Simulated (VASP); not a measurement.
# LuSe (I4/mmm) in VASP: further runs

The runs below take LuSe through single point, with PBEsol.

Program: VASP 6.6.1. These are calculated values, not measurements. Logs are shortened: lines on timing, memory, paths and dates and some standing lists are left out, and cuts for length are marked.

## (1) The cell of the first run

It takes space group I4/mmm (No. 139, tetragonal). The conventional cell has a = 3.873 Å, b = 3.873 Å, c = 5.552 Å, α = 90.00°, β = 90.00°, γ = 90.00°. Within 3.6 Å of Lu (site symmetry 4/mmm) lie 6 Se at 2.74 to 2.78 Å. Se (site symmetry 4/mmm) has 6 Lu at 2.74 to 2.78 Å within 3.6 Å.

## (2) Single point, PBEsol

Contents of INCAR:

```
ALGO = Normal ; EDIFF = 1E-6
ENCUT = 520 ; GGA = PS
ISIF = 2 ; ISMEAR = 0
LASPH = T ; LCHARG = F
LREAL = F ; LWAVE = F
NBANDS = 22 ; NELM = 80
PREC = Accurate ; SIGMA = 0.15
```

Contents of KPOINTS:

```
k-points
0
Gamma
  14 14 14
```

Contents of POSCAR:

```
LuSe
1.0
    0.0000000000      2.7388587115      2.7757765395
    2.7388587115      0.0000000000      2.7757765395
    2.7388587115      2.7388587115      0.0000000000
Lu Se
1 1
Direct
    0.5000000000      0.5000000000      0.5000000000
    0.0000000000      0.0000000000      0.0000000000
```

Potentials or basis: VASP PAW PBE potentials, release 64 (Lu, Se).

Started as:

```console
$ cat potpaw_PBE.64/Lu/POTCAR potpaw_PBE.64/Se/POTCAR > POTCAR
$ mpirun -np 1 vasp_std > vasp.out
```

OUTCAR:

```text
EDIFF = 1E-6
   ENCUT = 520
   GGA = PS
   ISIF = 2
   ISMEAR = 0
   LASPH = T
   LREAL = F
   NELM = 80
   PREC = Accurate

 ion  position               nearest neighbor table
   1  0.500  0.500  0.500-   2 2.74   2 2.74   2 2.74   2 2.74   2 2.78   2 2.78
   2  0.000  0.000  0.000-   1 2.74   1 2.74   1 2.74   1 2.74   1 2.78   1 2.78

  LATTYP: Found a body centered tetragonal cell.
 ALAT       =     3.8733311352
 C/A-ratio  =     1.4332761350

  Lattice vectors:

 A1 = (  -2.7388587115,   0.0000000000,   2.7757765395)
 A2 = (   2.7388587115,   0.0000000000,   2.7757765395)
 A3 = (   0.0000000000,   2.7388587115,  -2.7757765395)

Analysis of symmetry for initial positions (statically):
=====================================================================
 Subroutine PRICEL returns:
 Original cell was already a primitive cell.

 Routine SETGRP: Setting up the symmetry group for a
 body centered tetragonal supercell.

 Subroutine GETGRP returns: Found 16 space group operations
 (whereof 16 operations were pure point group operations)
 out of a pool of 16 trial point group operations.

The static configuration has the point symmetry D_4h.

Analysis of symmetry for dynamics (positions and initial velocities):
=====================================================================
 Subroutine PRICEL returns:
 Original cell was already a primitive cell.

 Routine SETGRP: Setting up the symmetry group for a
 body centered tetragonal supercell.

 Subroutine GETGRP returns: Found 16 space group operations
 (whereof 16 operations were pure point group operations)
 out of a pool of 16 trial point group operations.

The dynamic configuration has the point symmetry D_4h.

 Subroutine INISYM returns: Found 16 space group operations
 (whereof 16 operations are pure point group operations),
 and found     1 'primitive' translations

----------------------------------------------------------------------------------------

                                     Primitive cell

  volume of cell :      41.6441

  direct lattice vectors                    reciprocal lattice vectors
     0.000000000  2.738858711  2.775776539    -0.182557792  0.182557792  0.180129774
     2.738858711  0.000000000  2.775776539     0.182557792 -0.182557792  0.180129774
     2.738858711  2.738858711  0.000000000     0.182557792  0.182557792 -0.180129774

  length of vectors
     3.899523360  3.899523360  3.873331135     0.314803797  0.314803797  0.314803797

  position of ions in fractional coordinates (direct lattice)
     0.500000000  0.500000000  0.500000000
     0.000000000  0.000000000  0.000000000

  ion indices of the primitive-cell ions
   primitive index   ion index
                 1           1
                 2           2

----------------------------------------------------------------------------------------

 KPOINTS: k-points

Automatic generation of k-mesh.
 Grid dimensions read from file:
 generate k-points for:   14   14   14

 Generating k-lattice:

  Cartesian coordinates                     Fractional coordinates (reciprocal lattice)
    -0.013039842  0.013039842  0.012866412     0.071428571  0.000000000  0.000000000
     0.013039842 -0.013039842  0.012866412     0.000000000  0.071428571  0.000000000
     0.013039842  0.013039842 -0.012866412    -0.000000000 -0.000000000  0.071428571

  Length of vectors
     0.022485985  0.022485985  0.022485985

  Shift w.r.t. Gamma in fractional coordinates (k-lattice)
     0.000000000  0.000000000  0.000000000

 Subroutine IBZKPT returns following result:
 ===========================================

 Found    244 irreducible k-points:

 Following reciprocal coordinates:
            Coordinates               Weight
  0.000000  0.000000  0.000000      1.000000
  0.071429  0.000000  0.000000      8.000000
  0.142857  0.000000  0.000000      8.000000
  0.214286  0.000000  0.000000      8.000000
  0.285714  0.000000  0.000000      8.000000
  0.357143  0.000000  0.000000      8.000000
[... 16 lines left out ...]
  0.214286  0.142857  0.000000      8.000000
  0.285714  0.142857  0.000000      8.000000
 [... further k-points ...]
   k-points           NKPTS =    244   k-points in BZ     NKDIM =    244   number of bands    NBANDS=     22
   number of dos      NEDOS =    301   number of ions     NIONS =      2
   total plane-waves  NPLWV =  27000
   dimension x,y,z NGX =    30 NGY =   30 NGZ =   30
   dimension x,y,z NGXF=    60 NGYF=   60 NGZF=   60
   ions per type =               1   1
   NGX,Y,Z   is equivalent  to a cutoff of  12.79, 12.79, 12.88 a.u.
   NGXF,Y,Z  is equivalent  to a cutoff of  25.58, 25.58, 25.75 a.u.
 SYSTEM =  unknown system
   PREC   = accura    normal or accurate (medium, high low for compatibility)
   ISTART =      0    job   : 0-new  1-cont  2-samecut
   ICHARG =      2    charge: 1-file 2-atom 10-const
   ISPIN  =      1    spin polarized calculation?
   LNONCOLLINEAR =      F non collinear calculations
   LSORBIT =      F    spin-orbit coupling
   LASPH  =      T    aspherical Exc in radial PAW
   ENCUT  =  520.0 eV  38.22 Ry    6.18 a.u.   7.25  7.25  7.20*2*pi/ulx,y,z
   NELM   =     80;   NELMIN=  2; NELMDL= -5     # of ELM steps
   EDIFF  = 0.1E-05   stopping-criterion for ELM
   LREAL  =      F    real-space projection
   EDIFFG = 0.1E-04   stopping-criterion for IOM
   NSW    =      0    number of steps for IOM
   IBRION =     -1    ionic relax: 0-MD 1-quasi-New 2-CG
   NFREE  =      0    steps in history (QN), initial steepest desc. (CG)
   ISIF   =      2    stress and relaxation
   ISYM   =      2    0-nonsym 1-usesym 2-fastsym
   POTIM  = 0.5000    time-step for ionic-motion
   TEBEG  =    0.0;   TEEND  =   0.0 temperature during run
   PSTRESS=    0.0 pullay stress
   NELECT =      31.0000    total number of electrons
   NUPDOWN=      -1.0000    fix difference up-down
   EMIN   =  10.00;   EMAX   =-10.00  energy-range for DOS
   EFERMI =   0.00;   METHOD = LEGACY
   ISMEAR =     0;   SIGMA  =   0.15  broadening in eV -4-tet -1-fermi 0-gaus
   EFERMI_NEDOS =   21; number of points for ismear=-14 and -15
   IALGO  =     38    algorithm
   IMIX   =      4    mixing-type and parameters
     AMIX     =   0.40;   BMIX     =  1.00
     AMIX_MAG =   1.60;   BMIX_MAG =  1.00
  volume/ion in A,a.u.               =      20.82       140.51
  Fermi-wavevector in a.u.,A,eV,Ry     =   1.483693  2.803774 29.951129  2.201346
  Thomas-Fermi vector in A             =   2.597323
   LORBIT       =      0    0 simple, 1 ext, 2 COOP (PROOUT), +10 PAW based schemes
   GGA     = PS    functional components
   LHFCALC =     F    Hartree Fock is set to
   AEXX    =    0.0000 exact exchange contribution
   IVDW    =     0    specifies the selected vdW correction
   LEPSILON=     F    determine dielectric tensor
   LRPA    =     F    only Hartree local field effects (RPA)
 non-spin polarized calculation
 Gauss-broadening in eV      SIGMA  =   0.15
  energy-cutoff  :      520.00
  volume of cell :       41.64
 maximum number of plane-waves:      1136
 NGX is ok and might be reduce to    30
   NGX = 15   NGY = 15   NGZ = 15

 number of electron      30.9999999 magnetization

 Free energy of the ion-electron system (eV)
  ---------------------------------------------------
  ext. energy  EPLUGINS =         0.00000000
  ---------------------------------------------------
  free energy    TOTEN  =       -12.01890254 eV

  energy without entropy =      -12.00783917  energy(sigma->0) =      -12.01337085

 E-fermi :   5.9973     XC(G=0): -11.4518

 val. band max:        5.9951046170   @ k =   0.5000   0.1429   0.2857
 cond. band min:       5.9976323864   @ k =   0.3571   0.2143   0.1429
 fundamental gap:      0.0025277694
 Fermi energy:         5.9972978573

 k-point     1 :       0.0000    0.0000    0.0000
  band No.  band energies     occupation
      1     -51.2066      2.00000
      2     -21.8835      2.00000
      3     -21.8835      2.00000
      4     -21.8833      2.00000
      5     -10.0175      2.00000
      6      -0.1425      2.00000
[... 14 lines left out ...]
     21       6.7727      0.00000
     22      12.5747      0.00000

 k-point     2 :       0.0714    0.0000    0.0000
  band No.  band energies     occupation
      1     -51.2063      2.00000
      2     -21.8955      2.00000
      3     -21.8843      2.00000
      4     -21.8842      2.00000
      5      -9.9576      2.00000
      6      -0.1551      2.00000
[... 14 lines left out ...]
     21       7.1400      0.00000
     22      12.8291      0.00000

 k-point     3 :       0.1429    0.0000    0.0000
  band No.  band energies     occupation
      1     -51.2054      2.00000
      2     -21.9289      2.00000
      3     -21.8870      2.00000
      4     -21.8862      2.00000
      5      -9.7854      2.00000
      6      -0.2037      2.00000
[... 14 lines left out ...]
     21       8.1324      0.00000
     22      13.5100      0.00000

 k-point     4 :       0.2143    0.0000    0.0000
  band No.  band energies     occupation
      1     -51.2042      2.00000
      2     -21.9765      2.00000
      3     -21.8910      2.00000
      4     -21.8891      2.00000
      5      -9.5231      2.00000
      6      -0.3433      2.00000
[... 14 lines left out ...]
     21       9.3011      0.00000
     22      14.0744      0.00000

 k-point     5 :       0.2857    0.0000    0.0000
  band No.  band energies     occupation
      1     -51.2028      2.00000
      2     -22.0283      2.00000
      3     -21.8953      2.00000
      4     -21.8922      2.00000
      5      -9.2090      2.00000
      6      -0.7413      2.00000
[... 417 lines left out ...]
 k-point    22 :       0.1429    0.1429    0.0000
  band No.  band energies     occupation
      1     -51.2051      2.00000
      2     -21.9229      2.00000
      3     -21.8964      2.00000
      4     -21.8964      2.00000
      5      -9.7439      2.00000
      6      -0.2088      2.00000
[... 14 lines left out ...]
     21       9.5089      0.00000
     22      13.7783      0.00000

 k-point    23 :       0.2143    0.1429    0.0000
  band No.  band energies     occupation
      1     -51.2042      2.00000
      2     -21.9521      2.00000
      3     -21.9023      2.00000
      4     -21.9001      2.00000
      5      -9.5798      2.00000
      6      -0.2882      2.00000
[... 14 lines left out ...]
     21      10.6135      0.00000
     22      14.4141      0.00000

 k-point    24 :       0.2857    0.1429    0.0000
  band No.  band energies     occupation
      1     -51.2029      2.00000
      2     -21.9935      2.00000
      3     -21.9072      2.00000
      4     -21.9042      2.00000
      5      -9.3477      2.00000
      6      -0.4931      2.00000
[... 14 lines left out ...]
     21      11.4917      0.00000
     22      13.7014      0.00000

 [... further k-points ...]
[... 5 lines left out ...]
  --------------------------------------------------------------------------------------
  -------------------------------------------------------------------------------------
  Total        1.1133090      1.1133090      0.2535924      0.0000000      0.0000000     -0.0000000
  in kB       42.8324139     42.8324139      9.7564783      0.0000000      0.0000000     -0.0000000
  external PRESSURE =      31.8071020 kB  Pullay stress =       0.0000000 kB

 VOLUME and BASIS-vectors are now :
 -----------------------------------------------------------------------------
  energy-cutoff  :      520.00
  volume of cell :       41.64
      direct lattice vectors                 reciprocal lattice vectors
     0.000000000  2.738858711  2.775776539    -0.182557792  0.182557792  0.180129774
     2.738858711  0.000000000  2.775776539     0.182557792 -0.182557792  0.180129774
     2.738858711  2.738858711  0.000000000     0.182557792  0.182557792 -0.180129774

 POSITION                                       TOTAL-FORCE (eV/Angst)
 -----------------------------------------------------------------------------------
      2.73886      2.73886      2.77578        -0.000000      0.000000     -0.000000
      0.00000      0.00000      0.00000         0.000000     -0.000000      0.000000
 -----------------------------------------------------------------------------------
    total drift:                                0.000000     -0.000000      0.000000

  FREE ENERGIE OF THE ION-ELECTRON SYSTEM (eV)
  ---------------------------------------------------
  free  energy   TOTEN  =       -12.0189025422 eV

  energy  without entropy=      -12.0078391659  energy(sigma->0) =      -12.01337085
```

It took 4 min on 1 thread of Intel Xeon 6975P-C, shared host; peak memory 0.37 GiB.

What came out:

```yaml
Free_energy: -12.0189 eV
Pressure: 3.2 GPa
```

Levels at points of the mesh, in eV from the Fermi level:
```tsv
k point	band 12	band 13	band 14	band 15	band 16	band 17	band 18	band 19	band 20	band 21
(0.00, 0.00, 0.00)	-5.93	-2.87	-2.83	-2.83	-0.36	-0.23	-0.23	0.47	0.74	0.78
(0.50, 0.00, 0.00)	-5.93	-5.93	-5.26	-5.26	1.69	2.74	2.80	2.86	5.65	5.82
(0.50, 0.50, 0.00)	-5.97	-5.94	-3.95	-3.95	-2.54	1.36	2.01	3.97	3.97	4.46
(0.50, 0.00, 0.50)	-5.96	-5.93	-4.02	-4.02	-2.54	1.31	2.07	3.89	4.01	4.52
```

Caveat: the PAW data sets were made with another functional, which shifts forces and pressure a little; spin-orbit coupling is left out, which moves the levels of the heavy elements.

## (3) Single point, PBEsol

This run uses another cell than the first one, of 21.96 Å³/atom, 1.055 times its volume.

Contents of INCAR:

```
PREC     = Accurate       # precision mode
ENCUT    = 520            # plane-wave cutoff, eV
EDIFF    = 1E-7           # SCF threshold, eV
ISMEAR   = 0              # smearing method
SIGMA    = 0.15           # smearing width, eV
LREAL    = False          # projectors in reciprocal space
LASPH    = True           # aspherical terms in the spheres
NELM     = 60             # most SCF steps
ALGO     = Normal         # electronic algorithm
ISIF     = 2              # what is computed and relaxed
LWAVE    = False          # write WAVECAR
LCHARG   = False          # write CHGCAR
GGA      = PS             # functional
NBANDS   = 22             # bands
```

Contents of KPOINTS:

```
regular mesh
0
Gamma
  14 14 14
```

Contents of POSCAR:

```
LuSe
1.0
    0.0000000000      2.8126943675      2.7757765395
    2.8126943675      0.0000000000      2.7757765395
    2.8126943675      2.8126943675      0.0000000000
Lu Se
1 1
Direct
    0.5000000000      0.5000000000      0.5000000000
    0.0000000000      0.0000000000      0.0000000000
```

Potentials or basis: VASP PAW PBE potentials, release 64 (Lu, Se).

Started as:

```console
$ cat potpaw_PBE.64/Lu/POTCAR potpaw_PBE.64/Se/POTCAR > POTCAR
$ mpirun -np 1 vasp_std > vasp.out
```

OUTCAR:

```text
PREC = Accurate
   ENCUT = 520
   EDIFF = 1E-7
   ISMEAR = 0
   LREAL = False
   LASPH = True
   NELM = 60
   ISIF = 2
   GGA = PS

 ion  position               nearest neighbor table
   1  0.500  0.500  0.500-   2 2.78   2 2.78   2 2.81   2 2.81   2 2.81   2 2.81
   2  0.000  0.000  0.000-   1 2.78   1 2.78   1 2.81   1 2.81   1 2.81   1 2.81

  LATTYP: Found a body centered tetragonal cell.
 ALAT       =     3.9777505213
 C/A-ratio  =     1.3956513988

  Lattice vectors:

 A1 = (   0.0000000000,  -2.8126943675,  -2.7757765395)
 A2 = (   0.0000000000,   2.8126943675,  -2.7757765395)
 A3 = (   2.8126943675,   0.0000000000,   2.7757765395)

Analysis of symmetry for initial positions (statically):
=====================================================================
 Subroutine PRICEL returns:
 Original cell was already a primitive cell.

 Routine SETGRP: Setting up the symmetry group for a
 body centered tetragonal supercell.

 Subroutine GETGRP returns: Found 16 space group operations
[... 161 lines left out ...]
  ---------------------------------------------------
  free energy    TOTEN  =       -12.02755675 eV

  energy without entropy =      -12.01583871  energy(sigma->0) =      -12.02169773

 E-fermi :   5.6440     XC(G=0): -11.1809

 val. band max:        5.6408721027   @ k =  -0.4286   0.2857   0.0714
 cond. band min:       5.6484479073   @ k =   0.2143  -0.0000   0.0000
 fundamental gap:      0.0075758047
 Fermi energy:         5.6439514058

 k-point     1 :       0.0000    0.0000    0.0000
  band No.  band energies     occupation
      1     -51.7135      2.00000
      2     -22.3780      2.00000
      3     -22.3780      2.00000
      4     -22.3762      2.00000
      5     -10.1550      2.00000
      6      -0.5884      2.00000
[... 589 lines left out ...]
     21      11.0761      0.00000
     22      13.2085      0.00000

 [... further k-points ...]

------------------------ aborting loop because EDIFF is reached ----------------------------------------

  FORCE on cell =-STRESS in cart. coord.  units (eV):
  Direction    XX          YY          ZZ          XY          YZ          ZX
  --------------------------------------------------------------------------------------
  -------------------------------------------------------------------------------------
  Total       -0.7525027     -0.7525027     -0.0251686      0.0000000     -0.0000000      0.0000000
  in kB      -27.4510550    -27.4510550     -0.9181414      0.0000000     -0.0000000      0.0000000
  external PRESSURE =     -18.6067504 kB  Pullay stress =       0.0000000 kB

 VOLUME and BASIS-vectors are now :
 -----------------------------------------------------------------------------
  energy-cutoff  :      520.00
  volume of cell :       43.92
      direct lattice vectors                 reciprocal lattice vectors
     0.000000000  2.812694367  2.775776539    -0.177765493  0.177765493  0.180129774
     2.812694367  0.000000000  2.775776539     0.177765493 -0.177765493  0.180129774
     2.812694367  2.812694367  0.000000000     0.177765493  0.177765493 -0.180129774

 POSITION                                       TOTAL-FORCE (eV/Angst)
 -----------------------------------------------------------------------------------
      2.81269      2.81269      2.77578         0.000000      0.000000      0.000000
      0.00000      0.00000      0.00000        -0.000000     -0.000000      0.000000
 -----------------------------------------------------------------------------------
    total drift:                                0.000000     -0.000000      0.000000

  FREE ENERGIE OF THE ION-ELECTRON SYSTEM (eV)
  ---------------------------------------------------
  free  energy   TOTEN  =       -12.0275567456 eV

  energy  without entropy=      -12.0158387146  energy(sigma->0) =      -12.02169773
```

Run time: 4.6 min. Hardware: 1 thread of Intel Xeon 6975P-C, shared host; peak memory 0.39 GiB.

Results:

- Free energy: -12.0276 eV
- Pressure: -1.9 GPa

Caveat: the PAW data sets were made with another functional, which shifts forces and pressure a little; spin-orbit coupling is left out, which moves the levels of the heavy elements.
